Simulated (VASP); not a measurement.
All values below come from LDA (Ceperley-Alder, Perdew-Zunger), VASP's LDA PAW potentials (set 64) (plane waves; VASP).

The input files of a VASP run:

INCAR:
```
ENCUT = 500
NELM = 100
LWAVE = .False.
LREAL = .False.
PREC = Accurate
ISIF = 3   ! ions, shape and volume
ALGO = Normal   ! blocked Davidson
SIGMA = 0.1   ! width (eV)
LMAXMIX = 4
LCHARG = .False.
SYSTEM = V3Si
IBRION = 2   ! conjugate gradients
NSW = 40
PSTRESS = 300
EDIFFG = -0.02
ISMEAR = 1
LASPH = .True.
EDIFF = 1E-6
```

POSCAR:
```
V3Si
1
    4.4922122540     0.0000000000    -0.0000000000
   -0.0000000000     4.4922122540     0.0000000000
    0.0000000000     0.0000000000     4.4922122540
V Si
6 2
Direct
  0.2500000000   0.0000000000   0.5000000000
  0.5000000000   0.2500000000   0.0000000000
  0.5000000000   0.7500000000   0.0000000000
  0.7500000000   0.0000000000   0.5000000000
  0.0000000000   0.5000000000   0.7500000000
  0.0000000000   0.5000000000   0.2500000000
  0.5000000000   0.5000000000   0.5000000000
  0.0000000000   0.0000000000   0.0000000000
```

### KPOINTS
```
Automatic mesh
0
gamma
7 7 7
0 0 0
```

POTCAR, in this order: V_sv Si (LDA.64 set). Program: vasp_std.

What VASP printed:

OUTCAR:
```
 ion  position               nearest neighbor table
   1  0.250  0.000  0.500-   4 2.25   4 2.25   8 2.51   8 2.51   7 2.51   7 2.51   2 2.75   2 2.75
                             3 2.75   5 2.75   5 2.75   6 2.75   6 2.75   3 2.75
   2  0.500  0.250  0.000-   3 2.25   3 2.25   8 2.51   7 2.51   7 2.51   8 2.51   4 2.75   1 2.75
                             4 2.75   5 2.75   6 2.75   5 2.75   6 2.75   1 2.75
   3  0.500  0.750  0.000-   2 2.25   2 2.25   8 2.51   7 2.51   7 2.51   8 2.51   4 2.75   1 2.75
                             4 2.75   5 2.75   6 2.75   5 2.75   6 2.75   1 2.75
   4  0.750  0.000  0.500-   1 2.25   1 2.25   8 2.51   8 2.51   7 2.51   7 2.51   3 2.75   2 2.75
                             3 2.75   5 2.75   5 2.75   6 2.75   6 2.75   2 2.75
   5  0.000  0.500  0.750-   6 2.25   6 2.25   8 2.51   7 2.51   8 2.51   7 2.51   3 2.75   4 2.75
                             1 2.75   4 2.75   1 2.75   2 2.75   3 2.75   2 2.75
   6  0.000  0.500  0.250-   5 2.25   5 2.25   8 2.51   7 2.51   8 2.51   7 2.51   3 2.75   4 2.75
                             1 2.75   4 2.75   1 2.75   2 2.75   3 2.75   2 2.75
   7  0.500  0.500  0.500-   1 2.51   2 2.51   3 2.51   4 2.51   5 2.51   6 2.51   2 2.51   3 2.51
                             1 2.51   4 2.51   5 2.51   6 2.51
   8  0.000  0.000  0.000-   1 2.51   2 2.51   3 2.51   4 2.51   5 2.51   6 2.51   1 2.51   4 2.51
                             5 2.51   6 2.51   2 2.51   3 2.51
  LATTYP: Found a simple cubic cell.
 ALAT       =     4.4922122540
 Subroutine PRICEL returns:
 Original cell was already a primitive cell.
 Subroutine GETGRP returns: Found 48 space group operations
The static configuration has the point symmetry T_h .
 The point group associated with its full space group is O_h .
The dynamic configuration has the point symmetry T_h .
 Subroutine INISYM returns: Found 48 space group operations
 Subroutine IBZKPT returns following result:
 Found     20 irreducible k-points:

 Following reciprocal coordinates:
            Coordinates               Weight
  0.000000  0.000000  0.000000      1.000000
  0.142857  0.000000  0.000000      6.000000
  0.285714  0.000000  0.000000      6.000000
  0.428571  0.000000  0.000000      6.000000
  0.142857  0.142857  0.000000     12.000000
  0.285714  0.142857  0.000000     24.000000
  0.428571  0.142857  0.000000     24.000000
  0.285714  0.285714  0.000000     12.000000
  0.428571  0.285714  0.000000     24.000000
...
```

OSZICAR:
```
       N       E                     dE             d eps       ncg     rms          rms(c)
DAV:   1     0.136325820301E+04    0.13633E+04   -0.48496E+04  2064   0.189E+03
DAV:   2     0.741945901543E+01   -0.13558E+04   -0.13349E+04  2040   0.656E+02
DAV:   3    -0.812886497287E+02   -0.88708E+02   -0.86443E+02  2611   0.179E+02
DAV:   4    -0.840363469905E+02   -0.27477E+01   -0.27132E+01  2504   0.301E+01
DAV:   5    -0.840907198850E+02   -0.54373E-01   -0.54200E-01  2520   0.427E+00    0.627E+01
DAV:   6    -0.756532775227E+02    0.84374E+01   -0.61963E+01  2320   0.489E+01    0.104E+01
DAV:   7    -0.753580993511E+02    0.29518E+00   -0.23703E+00  2389   0.104E+01    0.876E+00
DAV:   8    -0.752679152786E+02    0.90184E-01   -0.28668E-01  2396   0.204E+00    0.622E-01
DAV:   9    -0.752649713666E+02    0.29439E-02   -0.15077E-02  2605   0.540E-01    0.476E-01
DAV:  10    -0.752644175647E+02    0.55380E-03   -0.21873E-03  2423   0.336E-01    0.143E-01
DAV:  11    -0.752644179673E+02   -0.40254E-06   -0.17223E-04  2626   0.664E-02    0.372E-02
DAV:  12    -0.752644165653E+02    0.14020E-05   -0.10693E-05  1866   0.153E-02    0.146E-02
DAV:  13    -0.752644166565E+02   -0.91224E-07   -0.19178E-06  1640   0.991E-03
   1 F= -.58290132E+02 E0= -.58288433E+02  d E =-.582901E+02
       N       E                     dE             d eps       ncg     rms          rms(c)
DAV:   1    -0.865761449514E+02   -0.11312E+02   -0.31795E+02  2067   0.155E+02    0.528E+01
DAV:   2    -0.737409197916E+02    0.12835E+02   -0.72000E+01  2150   0.636E+01    0.828E+00
DAV:   3    -0.733752802760E+02    0.36564E+00   -0.14101E+00  2365   0.784E+00    0.564E+00
DAV:   4    -0.732003614561E+02    0.17492E+00   -0.11279E+00  2155   0.384E+00    0.103E+00
DAV:   5    -0.731766241213E+02    0.23737E-01   -0.80481E-02  2237   0.147E+00    0.109E+00
DAV:   6    -0.731734782950E+02    0.31458E-02   -0.85912E-03  2384   0.512E-01    0.305E-01
DAV:   7    -0.731709917559E+02    0.24865E-02   -0.17012E-02  2352   0.453E-01    0.110E-01
DAV:   8    -0.731710099601E+02   -0.18204E-04   -0.37842E-04  2395   0.110E-01    0.113E-01
DAV:   9    -0.731709945441E+02    0.15416E-04   -0.53136E-05  1962   0.293E-02    0.166E-02
DAV:  10    -0.731709947600E+02   -0.21589E-06   -0.39791E-05  1990   0.263E-02    0.450E-02
DAV:  11    -0.731709937123E+02    0.10477E-05   -0.47475E-06  1784   0.115E-02    0.181E-02
DAV:  12    -0.731709936644E+02    0.47921E-07   -0.38771E-07  1245   0.295E-03
   2 F= -.57874956E+02 E0= -.57873188E+02  d E =0.415176E+00
       N       E                     dE             d eps       ncg     rms          rms(c)
DAV:   1    -0.820092391425E+02   -0.88382E+01   -0.17275E+02  2101   0.120E+02    0.331E+01
DAV:   2    -0.752687174925E+02    0.67405E+01   -0.54970E+01  2106   0.488E+01    0.594E+00
DAV:   3    -0.749441943203E+02    0.32452E+00   -0.15339E+00  2129   0.693E+00    0.251E+00
DAV:   4    -0.748525733528E+02    0.91621E-01   -0.59379E-01  2257   0.248E+00    0.875E-01
DAV:   5    -0.748424578626E+02    0.10115E-01   -0.55254E-02  2424   0.135E+00    0.629E-01
DAV:   6    -0.748419807377E+02    0.47712E-03   -0.49365E-03  2502   0.499E-01    0.111E-01
DAV:   7    -0.748417806626E+02    0.20008E-03   -0.10805E-03  2357   0.117E-01    0.457E-02
DAV:   8    -0.748417831935E+02   -0.25309E-05   -0.35680E-05  2120   0.326E-02    0.152E-02
DAV:   9    -0.748417812041E+02    0.19894E-05   -0.20066E-05  1921   0.200E-02    0.519E-03
DAV:  10    -0.748417811637E+02    0.40385E-07   -0.68799E-07  1353   0.487E-03
   3 F= -.58380014E+02 E0= -.58378301E+02  d E =-.898817E-01
```

### OUTCAR
```
------------------------ aborting loop because EDIFF is reached ----------------------------------------
  FORCE on cell =-STRESS in cart. coord.  units (eV):
  Direction    XX          YY          ZZ          XY          YZ          ZX
  --------------------------------------------------------------------------------------
  Total       16.3030404     16.3030404     16.3030404      0.0000000     -0.0000000      0.0000000
  in kB      297.1073548    297.1073548    297.1073548      0.0000000     -0.0000000      0.0000000
  external PRESSURE =      -2.8926452 kB  Pullay stress =     300.0000000 kB
  volume of cell :       87.92
      direct lattice vectors                 reciprocal lattice vectors
     4.446537184  0.000000000 -0.000000000     0.224894105  0.000000000  0.000000000
    -0.000000000  4.446537184 -0.000000000     0.000000000  0.224894105  0.000000000
    -0.000000000 -0.000000000  4.446537184     0.000000000  0.000000000  0.224894105
  FREE ENERGIE OF THE ION-ELECTRON SYSTEM (eV)
  ---------------------------------------------------
  free  energy   TOTEN  =       -74.8417811637 eV

  energy  without entropy=      -74.8366425092  energy(sigma->0) =      -74.84006828
  enthalpy is  TOTEN    =       -58.3800138907 eV   P V=       16.4617672730

 reached required accuracy - stopping structural energy minimisation
```
(Selected blocks of OUTCAR.)

**CONTCAR**
```
V3Si
   1.00000000000000
     4.4465371838388617    0.0000000000000000   -0.0000000000000000
    -0.0000000000000000    4.4465371838388617   -0.0000000000000000
    -0.0000000000000000   -0.0000000000000000    4.4465371838388617
  V               Si
     6     2
Direct
     0.2500000000000000    0.0000000000000000    0.5000000000000000
     0.5000000000000000    0.2500000000000000    0.0000000000000000
     0.5000000000000000    0.7500000000000000    0.0000000000000000
     0.7500000000000000    0.0000000000000000    0.5000000000000000
     0.0000000000000000    0.5000000000000000    0.7500000000000000
     0.0000000000000000    0.5000000000000000    0.2500000000000000
     0.5000000000000000    0.5000000000000000    0.5000000000000000
     0.0000000000000000    0.0000000000000000    0.0000000000000000
```

Energy and stress use the plane-wave basis of the starting cell.

The compound is V3Si in the A15 structure. This run relaxes it under an external pressure of 30 GPa. Symmetry was kept, so distortions that lower it aren't found. The run is not spin-polarised, so no magnetic state was tried.
